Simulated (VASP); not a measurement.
VASP runs on DyScO3 (space group Pnma) share one base input (PBE GGA, plane waves, VASP's PBE PAW potentials (set 64)) and change the settings named in each case.

INCAR:
```
SYSTEM = DyScO3
PREC = Accurate
ENCUT = 400
EDIFF = 1E-6
NELM = 100
ALGO = Normal
LREAL = Auto
LASPH = .TRUE.
ISMEAR = -1
SIGMA = 0.01
GGA = PE
LMAXMIX = 6
LWAVE = .FALSE.
LCHARG = .FALSE.
ISIF = 2
ISPIN = 2
LORBIT = 11
```

POSCAR:
```
DyScO3
1
    5.8053180000     0.0000000000     0.0000000000
    0.0000000000     8.0681320000     0.0000000000
    0.0000000000     0.0000000000     5.5082070000
Dy Sc O
4 4 12
Direct
  0.0621500000   0.7500000000   0.9798800000
  0.9378500000   0.2500000000   0.0201200000
  0.4378500000   0.2500000000   0.4798800000
  0.5621500000   0.7500000000   0.5201200000
  0.5000000000   0.5000000000   0.0000000000
  0.0000000000   0.5000000000   0.5000000000
  0.0000000000   0.0000000000   0.5000000000
  0.5000000000   0.0000000000   0.0000000000
  0.3063600000   0.5683900000   0.6910500000
  0.6936400000   0.4316100000   0.3089500000
  0.1936400000   0.4316100000   0.1910500000
  0.8063600000   0.5683900000   0.8089500000
  0.8063600000   0.9316100000   0.8089500000
  0.1936400000   0.0683900000   0.1910500000
  0.6936400000   0.0683900000   0.3089500000
  0.3063600000   0.9316100000   0.6910500000
  0.5573700000   0.2500000000   0.8693000000
  0.4426300000   0.7500000000   0.1307000000
  0.9426300000   0.7500000000   0.3693000000
  0.0573700000   0.2500000000   0.6307000000
```

File KPOINTS:
```
K-points
0
gamma
3 2 3
0.5 0.5 0.5
```

POTCAR, in this order: Dy Sc_sv O (PBE.64 set). Program: vasp_std. The INCAR's line for the spin-polarised start is left out here.

| change | E(σ→0) (eV/atom) | pressure (GPa) | largest force (eV/Å) | moment (μB) |
|---|---|---|---|---|
| base run (not converged) | -9.2503 | -8.73 | 0.157 | 20.00 |
| ENCUT = 160 | -9.1406 | -312.44 | 1.110 | 20.00 |
| ENCUT = 200 (not converged) | -9.3721 | -172.74 | 0.719 | 20.00 |
| ENCUT = 240 (not converged) | -9.3987 | -97.18 | 0.285 | 20.00 |
| ENCUT = 280 (not converged) | -9.2610 | -76.60 | 0.500 | 19.70 |
| ENCUT = 320 (not converged) | -9.2829 | -27.62 | 0.133 | 20.01 |
| ENCUT = 360 | -9.2576 | -15.79 | 0.156 | 20.00 |
| ENCUT = 460 | -9.2443 | ? | ? | 20.00 |
| ENCUT = 520 | -9.2428 | -3.81 | 0.182 | 20.00 |
| ENCUT = 600 (not converged) | -9.2435 | -3.75 | 0.146 | 20.00 |
| ENCUT = 700 | -9.2469 | -3.95 | 0.185 | 20.00 |

Task: What belongs in the gaps?

Result: 
- ENCUT = 460, pressure (GPa): -4.58
- ENCUT = 460, largest force (eV/Å): 0.183

Energies of different potentials or functionals have different zeros.  The run has a spin-polarised start. Other spin orders were not tried in this run. The base run's pressure lies -4.78 GPa from that at 700 eV, mostly Pulay error, though the base run's electronic steps had not converged. Dy's 4f electrons are in the valence without a Hubbard U, so runs can settle in different 4f states, and small differences in energy and force between rows need not come from the cutoff.

Left out are runs that ran out of time, are held back, or changed the cell or the kind of run, fixed moments of cells without a moment, rows past the twelfth, gaps on odd meshes, pressures of charged cells and columns that move by less than the noise.

The structure comes from a computed database's DyScO3 entry; how it stands against other phases isn't given here. The cell was not relaxed at this level, forces remain on its atoms, its lattice was scaled by up to 2.5 %.
